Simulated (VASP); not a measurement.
Here is the system:

```xyz
3
Lattice="1.7263 -2.9900 0.0000 1.7263 2.9900 0.0000 0.0000 0.0000 5.1062" Properties=species:S:1:pos:R:3 pbc="T T T"
Se     0.5152     0.8924     3.4041
Se     2.4220     0.0000     0.0000
Se     0.5152    -0.8924     1.7021
```

Computed with PBE GGA, VASP's PBE PAW potentials (set 64) (plane waves; VASP). Run with 500 eV cut-off, 7×7×5 Γ-centred mesh, Gaussian smearing of 0.050 eV, potentials Se.

Energy and stress use the plane-wave basis of the starting cell.

Task: The ions, cell shape and volume at an external pressure of 45.0 GPa are relaxed. Give the cell that the relaxation ends in.

Result: 
```xyz
3
Lattice="1.5517 -2.6877 0.0000 1.5517 2.6877 0.0000 0.0000 0.0000 5.5794" Properties=species:S:1:pos:R:3 pbc="T T T"
Se     0.5179     0.8970     3.7196
Se     2.0677     0.0000     5.5794
Se     0.5179    -0.8970     1.8598
```
Space group R-3m (166), at a tolerance of 0.03 Å.

Task: How do energy and volume change from the first to the last step?

Result: The energy (σ→0) changes by +442.5 meV/atom and the volume by -11.7 %, in 26 ionic steps.

```tsv
step	E(σ→0) (eV)	max force (eV/Å)	pressure (GPa)	volume (Å³)
1	-8.8969	0.008	29.98	52.71
2	-4.5915	1.088	100.94	41.12
3	-8.1255	0.227	43.82	49.33
4	-8.0652	0.243	44.85	49.11
5	-8.0454	0.248	45.19	49.04
6	-7.9999	0.243	45.12	48.80
7	-7.8428	0.131	45.84	48.01
8	-7.4596	0.026	47.47	46.17
9	-5.5964	0.092	66.83	41.58
10	-7.2467	0.013	49.36	45.49
11	-7.4093	0.060	47.93	45.99
12	-7.8921	0.005	37.30	47.89
13	-7.5248	0.052	45.49	46.39
14	-7.5217	0.052	45.53	46.38
15	-7.5993	0.037	44.59	46.65
16	-7.5822	0.040	44.78	46.59
17	-7.5795	0.041	44.82	46.58
18	-7.5563	0.033	45.31	46.49
19	-7.5577	0.033	45.30	46.50
20	-7.5606	0.029	45.26	46.51
21	-7.5693	0.018	45.09	46.54
22	-7.5864	0.002	44.79	46.60
23	-7.5823	0.003	44.83	46.58
24	-7.5686	0.001	45.08	46.54
25	-7.5667	0.002	45.08	46.53
26	-7.5693	0.004	45.00	46.54
```

The run starts from trigonal Se (P3_121, helical chains) and relaxes it under an external pressure of 45 GPa, where the separate chains are lost and the cell becomes R-3m within the tolerance. Other phases weren't tried, so this needn't be the stable one at that pressure. Symmetry was kept, so distortions that lower it aren't found. The k-mesh is coarse (spacing up to 0.33 per Å, 2π included), so the numbers may not be converged in it.
